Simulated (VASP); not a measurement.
VASP runs on PtRh₃ (space group P1) share one base input (LDA (Ceperley-Alder, Perdew-Zunger), plane waves, VASP's LDA PAW potentials (set 64)) and change the settings named in each case.

**KPOINTS**
```
Automatic mesh
0
Gamma
5 5 6
0 0 0
```

### INCAR
```
SYSTEM  =  PtRh3
PREC  =  Accurate; ENCUT  =  300; LREAL  =  .FALSE.
LASPH  =  .TRUE.
EDIFF  =  1E-6; NELM  =  100; ALGO  =  Normal
LMAXMIX  =  6
ISMEAR  =  0; SIGMA  =  0.1
ISIF  =  2
LWAVE  =  .FALSE.; LCHARG  =  .FALSE.
```

File POSCAR:
```
PtRh3
1.0
 -1.9191600000   1.9191600000   3.8446450000
  1.9191600000  -1.9191600000   3.8446450000
  1.9191600000   1.9191600000  -3.8446450000
Rh Pt
3 1
Cart
  0.1060028834   1.8941955667   1.8322270891
  1.8927178135  -0.0179671759   2.0297418813
 -0.0336294407  -0.0479578892   3.8911152241
 -0.0459312563   0.0908894984  -0.0637941945
```

POTCAR, in this order: Rh_pv Pt (LDA.64 set). Program: vasp_std.

```csv
change,E(σ→0) (eV/atom),pressure (GPa),largest force (eV/Å),−TS (eV)
base run,-8.3065,-6.54,2.180,-0.0326
"GGA = PS, POTCAR Rh_pv Pt (PBE.64 set)",-7.7752,-1.60,2.253,-0.0326
"GGA_COMPAT = .FALSE., LNONCOLLINEAR = .TRUE., LSORBIT = .TRUE., MAGMOM = 0.0 0.0 0.0 0.0 0.0 0.0 0.0 0.0 0.0 0.0 0.0 0.0, program vasp_ncl",-8.5294,-6.22,2.153,-0.0312
KPOINTS 4×4×5 Γ-centred mesh,-8.3129,___,___,___
```

### Question
Some entries are withheld; supply them.

### Answer

- KPOINTS 4×4×5 Γ-centred mesh, pressure (GPa): -6.60
- KPOINTS 4×4×5 Γ-centred mesh, largest force (eV/Å): 2.176
- KPOINTS 4×4×5 Γ-centred mesh, −TS (eV): -0.0218

Energies of different potentials or functionals have different zeros.  Unless said otherwise, spin-orbit coupling is left out, though it shifts the bands of the heavy elements here. At 300 eV the pressure can carry a Pulay error.

Left out are runs that ran out of time, are held back, or changed the cell or the kind of run, fixed moments of cells without a moment, rows past the twelfth, gaps on odd meshes, pressures of charged cells and columns that move by less than the noise.

The structure comes from a computed database's PtRh3 entry; how it stands against other phases isn't given here. The cell was not relaxed at this level, its atoms were moved at random.
